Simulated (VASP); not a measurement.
Output of a VASP run:

### OSZICAR
```
...
DAV:   9    -0.214209228083E+02   -0.16172E-06   -0.12552E-07  1016   0.225E-03    0.678E-04
DAV:  10    -0.214209228545E+02   -0.46211E-07   -0.16068E-08   640   0.100E-03
   3 F= -.21420923E+02 E0= -.21420923E+02  d E =-.603578E-01
       N       E                     dE             d eps       ncg     rms          rms(c)
DAV:   1    -0.214743260420E+02   -0.53403E-01   -0.24746E+00  1120   0.125E+01    0.128E+00
DAV:   2    -0.214374971632E+02    0.36829E-01   -0.14896E-01  1288   0.259E+00    0.648E-01
DAV:   3    -0.214317892826E+02    0.57079E-02   -0.14080E-02  1480   0.787E-01    0.273E-01
DAV:   4    -0.214303851907E+02    0.14041E-02   -0.35905E-03  1576   0.432E-01    0.998E-02
DAV:   5    -0.214303275997E+02    0.57591E-04   -0.52481E-04  1504   0.146E-01    0.425E-02
DAV:   6    -0.214303432149E+02   -0.15615E-04   -0.63252E-05  1456   0.513E-02    0.191E-02
DAV:   7    -0.214303502697E+02   -0.70548E-05   -0.16151E-05  1192   0.266E-02    0.770E-03
DAV:   8    -0.214303518886E+02   -0.16190E-05   -0.17193E-06  1560   0.956E-03    0.350E-03
DAV:   9    -0.214303521528E+02   -0.26415E-06   -0.12338E-06  1360   0.599E-03    0.147E-03
DAV:  10    -0.214303521832E+02   -0.30371E-07   -0.63317E-08   736   0.178E-03
   4 F= -.21430352E+02 E0= -.21430352E+02  d E =-.942933E-02
       N       E                     dE             d eps       ncg     rms          rms(c)
DAV:   1    -0.214457792823E+02   -0.15427E-01   -0.79099E-01  1120   0.704E+00    0.726E-01
DAV:   2    -0.214340697499E+02    0.11710E-01   -0.47324E-02  1280   0.147E+00    0.366E-01
DAV:   3    -0.214322456778E+02    0.18241E-02   -0.45247E-03  1480   0.445E-01    0.155E-01
DAV:   4    -0.214317998516E+02    0.44583E-03   -0.11737E-03  1584   0.246E-01    0.547E-02
DAV:   5    -0.214317822570E+02    0.17595E-04   -0.16637E-04  1512   0.816E-02    0.240E-02
DAV:   6    -0.214317877564E+02   -0.54994E-05   -0.19885E-05  1432   0.291E-02    0.107E-02
DAV:   7    -0.214317899722E+02   -0.22158E-05   -0.50997E-06  1248   0.150E-02    0.436E-03
DAV:   8    -0.214317905372E+02   -0.56494E-06   -0.54015E-07  1520   0.540E-03    0.196E-03
DAV:   9    -0.214317906300E+02   -0.92863E-07   -0.36339E-07  1040   0.329E-03
   5 F= -.21431791E+02 E0= -.21431791E+02  d E =-.108678E-01
       N       E                     dE             d eps       ncg     rms          rms(c)
DAV:   1    -0.214318336935E+02   -0.43156E-04   -0.24631E-03  1120   0.392E-01    0.411E-02
DAV:   2    -0.214317971866E+02    0.36507E-04   -0.14962E-04  1288   0.825E-02    0.204E-02
DAV:   3    -0.214317913559E+02    0.58307E-05   -0.13897E-05  1504   0.246E-02    0.868E-03
DAV:   4    -0.214317898177E+02    0.15382E-05   -0.37963E-06  1600   0.140E-02    0.294E-03
DAV:   5    -0.214317897985E+02    0.19147E-07   -0.48753E-07  1200   0.445E-03
   6 F= -.21431790E+02 E0= -.21431790E+02  d E =-.108669E-01
       N       E                     dE             d eps       ncg     rms          rms(c)
DAV:   1    -0.214318598426E+02   -0.70025E-04   -0.11065E-02  1120   0.591E-01    0.800E-02
DAV:   2    -0.214318647733E+02   -0.49307E-05   -0.48445E-04  1232   0.141E-01    0.341E-02
DAV:   3    -0.214318612216E+02    0.35516E-05   -0.15995E-05  1792   0.264E-02    0.215E-02
DAV:   4    -0.214318602514E+02    0.97022E-06   -0.11314E-05  1248   0.206E-02    0.465E-03
DAV:   5    -0.214318601622E+02    0.89223E-07   -0.89627E-07  1424   0.625E-03
   7 F= -.21431860E+02 E0= -.21431860E+02  d E =-.703637E-04
```

### OUTCAR
```
------------------------ aborting loop because EDIFF is reached ----------------------------------------
  FORCE on cell =-STRESS in cart. coord.  units (eV):
  Direction    XX          YY          ZZ          XY          YZ          ZX
  --------------------------------------------------------------------------------------
  Total        0.2167130      0.2167131      0.2213262     -0.0000000      0.0000000      0.0000000
  in kB        4.8017168      4.8017168      4.9039312     -0.0000000      0.0000000      0.0000000
  external PRESSURE =       4.8357883 kB  Pullay stress =       0.0000000 kB
  volume of cell :       72.31
      direct lattice vectors                 reciprocal lattice vectors
     1.836921164 -3.181640814  0.000000000     0.272194588 -0.157151617  0.000000000
     1.836921164  3.181640814 -0.000000000     0.272194588  0.157151617 -0.000000000
     0.000000000  0.000000000  6.186249643     0.000000000  0.000000000  0.161648827
 POSITION                                       TOTAL-FORCE (eV/Angst)
 -----------------------------------------------------------------------------------
      0.00000      0.00000      0.00000         0.000000      0.000000      0.000000
      1.83692      1.06055      1.45243         0.000000     -0.000000     -0.007682
      1.83692     -1.06055      4.73382        -0.000000      0.000000      0.007682
 -----------------------------------------------------------------------------------
    total drift:                                0.000000     -0.000000      0.000000
  FREE ENERGIE OF THE ION-ELECTRON SYSTEM (eV)
  ---------------------------------------------------
  free  energy   TOTEN  =       -21.4318601622 eV

  energy  without entropy=      -21.4318601622  energy(sigma->0) =      -21.43186016

 reached required accuracy - stopping structural energy minimisation
```
(Selected blocks of OUTCAR.)

POSCAR:
```
ZrS2
1
    1.8041360487    -3.1248553220     0.0000000000
    1.8041360487     3.1248553220     0.0000000000
    0.0000000000     0.0000000000     6.4131280240
Zr S
1 2
Direct
  0.0000000000   0.0000000000   0.0000000000
  0.3333330000   0.6666670000   0.2214904522
  0.6666670000   0.3333330000   0.7785095478
```

Task: Write an INCAR and KPOINTS that could have produced this output.

Result: Several could match; the one computed here: the input of the run itself, PBE GGA, plane waves, VASP's PBE PAW potentials (set 64).

### INCAR
```
! general
SYSTEM  = ZrS2
PREC    = Accurate
ENCUT   = 520   ! plane-wave cut-off (eV)
LREAL   = .FALSE.   ! projection in real space or not
LASPH   = .TRUE.   ! aspherical one-centre terms

! electronic loop
EDIFF   = 1E-7   ! SCF stop (eV)
NELM    = 100   ! most electronic steps
ALGO    = Normal   ! blocked Davidson
LMAXMIX = 4

! smearing
ISMEAR  = 0
SIGMA   = 0.05   ! width (eV)

! functional
GGA     = PE   ! PBE

! ions
IBRION  = 2   ! conjugate gradients
NSW     = 30   ! most ionic steps
ISIF    = 4
EDIFFG  = -0.01

! output
LWAVE   = .FALSE.
LCHARG  = .FALSE.
```

File KPOINTS:
```
Automatic mesh
0
Gamma
8 8 4
0 0 0
```

POTCAR, in this order: Zr_sv S (PBE.64 set). Program: vasp_std.

Without a dispersion term in the relaxation, distances and binding between the weakly bound layers, chains or molecules are unreliable, and so is what depends on them.

The compound is ZrS2 in the 1T layered structure. This cell is one point of a volume scan, at 0.94 of the reference volume. Symmetry was kept, so distortions that lower it aren't found.
